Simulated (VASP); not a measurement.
VASP runs on Ge (diamond) share one base input (PBE GGA, plane waves, VASP's PBE PAW potentials (set 64)) and change the settings named in each case.

INCAR:
```
! general
SYSTEM  = Ge
PREC    = Accurate
ENCUT   = 400
LREAL   = .FALSE.   ! projection in real space or not
LASPH   = .TRUE.   ! aspherical one-centre terms

! electronic loop
EDIFF   = 1E-6   ! SCF stop (eV)
NELM    = 100   ! most electronic steps
ALGO    = Normal
LMAXMIX = 4   ! l cut-off of mixed one-centre charges

! smearing
ISMEAR  = 0   ! Gaussian
SIGMA   = 0.05   ! width (eV)

! functional
GGA     = PE

! ions
ISIF    = 2   ! forces and stress, cell fixed

! output
LWAVE   = .FALSE.
LCHARG  = .FALSE.
```

File KPOINTS:
```
Automatic mesh
0
Gamma
7 7 7
0 0 0
```

File POSCAR:
```
Ge
1
    0.0000000000     2.8661570000     2.7448350000
    2.7466390000     0.0000000000     2.7448350000
    2.7466390000     2.8661570000     0.0000000000
Ge
2
Direct
  0.0000000000   0.0000000000   0.0000000000
  0.2434590000   0.2565410000   0.2565410000
```

POTCAR, in this order: Ge_d (PBE.64 set). Program: vasp_std.

| change | E(σ→0) (eV/atom) | largest force (eV/Å) | plane waves |
|---|---|---|---|
| base run | -4.4487 | 0.456 | 801 |
| PREC = Low | … | … | 801 |
| PREC = Normal | -4.4489 | 0.459 | 801 |
| PREC = Single | -4.4491 | 0.451 | 801 |
| ADDGRID = .TRUE. | -4.4487 | 0.455 | 801 |
| LASPH = .FALSE. | -4.4490 | 0.455 | 801 |
| LREAL = Auto | -4.4491 | 0.456 | 801 |

Some entries are withheld; supply them.

- PREC = Low, E(σ→0) (eV/atom): -4.4525
- PREC = Low, largest force (eV/Å): 0.471

Left out are runs that ran out of time, are held back, or changed the cell or the kind of run, fixed moments of cells without a moment, rows past the twelfth, gaps on odd meshes, pressures of charged cells and columns that move by less than the noise.

The compound is Ge in the diamond structure. The cell was not relaxed at this level, it is distorted from the ideal structure.
